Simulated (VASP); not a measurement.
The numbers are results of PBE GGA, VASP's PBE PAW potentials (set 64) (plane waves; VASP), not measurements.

A VASP calculation is set up with these files.

File KPOINTS:
```
Automatic mesh
0
Gamma
15 15 15
0 0 0
```

INCAR:
```
! general
SYSTEM  = TiN
PREC    = Accurate
ENCUT   = 620
LREAL   = .FALSE.
LASPH   = .TRUE.

! electronic loop
EDIFF   = 1E-6
NELM    = 100   ! most electronic steps
ALGO    = Normal   ! blocked Davidson
LMAXMIX = 4

! smearing
ISMEAR  = 1   ! Methfessel-Paxton
SIGMA   = 0.1   ! width (eV)

! functional
GGA     = PE   ! PBE

! ions
IBRION  = 2   ! conjugate gradients
NSW     = 40
ISIF    = 3
EDIFFG  = -0.02   ! ionic stop
PSTRESS = 300   ! kbar

! output
LWAVE   = .FALSE.
LCHARG  = .FALSE.
```

File POSCAR:
```
TiN
1
    0.0000000000     2.0619300066     2.0619300066
    2.0619300066     0.0000000000     2.0619300066
    2.0619300066     2.0619300066     0.0000000000
Ti N
1 1
Direct
  0.0000000000   0.0000000000   0.0000000000
  0.5000000000   0.5000000000   0.5000000000
```

POTCAR, in this order: Ti_sv N (PBE.64 set). Program: vasp_std.

Output of the run:

**OSZICAR**
```
       N       E                     dE             d eps       ncg     rms          rms(c)
DAV:   1     0.157047249402E+03    0.15705E+03   -0.98788E+03  2880   0.194E+03
DAV:   2    -0.107927902086E+02   -0.16784E+03   -0.16101E+03  3060   0.458E+02
DAV:   3    -0.238406013382E+02   -0.13048E+02   -0.12809E+02  3508   0.126E+02
DAV:   4    -0.245407161206E+02   -0.70011E+00   -0.68472E+00  4052   0.273E+01
DAV:   5    -0.245570497253E+02   -0.16334E-01   -0.16333E-01  3652   0.373E+00    0.207E+01
DAV:   6    -0.196792324585E+02    0.48778E+01   -0.29170E+01  3460   0.746E+01    0.678E+00
DAV:   7    -0.195072433877E+02    0.17199E+00   -0.28332E+00  3200   0.234E+01    0.584E+00
DAV:   8    -0.195332289376E+02   -0.25986E-01   -0.61652E-01  3096   0.118E+01    0.294E+00
DAV:   9    -0.194994328569E+02    0.33796E-01   -0.92910E-02  3236   0.508E+00    0.120E+00
DAV:  10    -0.194956775201E+02    0.37553E-02   -0.46383E-02  3140   0.346E+00    0.390E-01
DAV:  11    -0.194949257431E+02    0.75178E-03   -0.36044E-03  3256   0.972E-01    0.123E-01
DAV:  12    -0.194948448796E+02    0.80864E-04   -0.51831E-04  3484   0.379E-01    0.230E-02
DAV:  13    -0.194948478798E+02   -0.30001E-05   -0.43695E-05  3440   0.968E-02    0.747E-03
DAV:  14    -0.194948478684E+02    0.11322E-07   -0.23348E-06  2864   0.222E-02
   1 F= -.16211912E+02 E0= -.16211976E+02  d E =-.162119E+02
```

OUTCAR:
```
------------------------ aborting loop because EDIFF is reached ----------------------------------------
  FORCE on cell =-STRESS in cart. coord.  units (eV):
  Direction    XX          YY          ZZ          XY          YZ          ZX
  --------------------------------------------------------------------------------------
  Total        3.2578281      3.2578281      3.2578281      0.0000000      0.0000000     -0.0000000
  in kB      297.7055948    297.7055948    297.7055948      0.0000000      0.0000000     -0.0000000
  external PRESSURE =      -2.2944052 kB  Pullay stress =     300.0000000 kB
  volume of cell :       17.53
      direct lattice vectors                 reciprocal lattice vectors
     0.000000000  2.061930007  2.061930007    -0.242491257  0.242491257  0.242491257
     2.061930007  0.000000000  2.061930007     0.242491257 -0.242491257  0.242491257
     2.061930007  2.061930007  0.000000000     0.242491257  0.242491257 -0.242491257
 POSITION                                       TOTAL-FORCE (eV/Angst)
 -----------------------------------------------------------------------------------
      0.00000      0.00000      0.00000        -0.000000      0.000000      0.000000
      2.06193      2.06193      2.06193         0.000000      0.000000     -0.000000
 -----------------------------------------------------------------------------------
    total drift:                                0.000000     -0.000000     -0.000000
  FREE ENERGIE OF THE ION-ELECTRON SYSTEM (eV)
  ---------------------------------------------------
  free  energy   TOTEN  =       -19.4948478684 eV

  energy  without entropy=      -19.4950400108  energy(sigma->0) =      -19.49491192
  enthalpy is  TOTEN    =       -16.2119118072 eV   P V=        3.2829360612

 reached required accuracy - stopping structural energy minimisation
```
(Selected blocks of OUTCAR.)

The compound is TiN in the rock salt structure. It was relaxed first under an external pressure of 30 GPa. The electron count is odd and the run is not spin-polarised, which forces a metal.
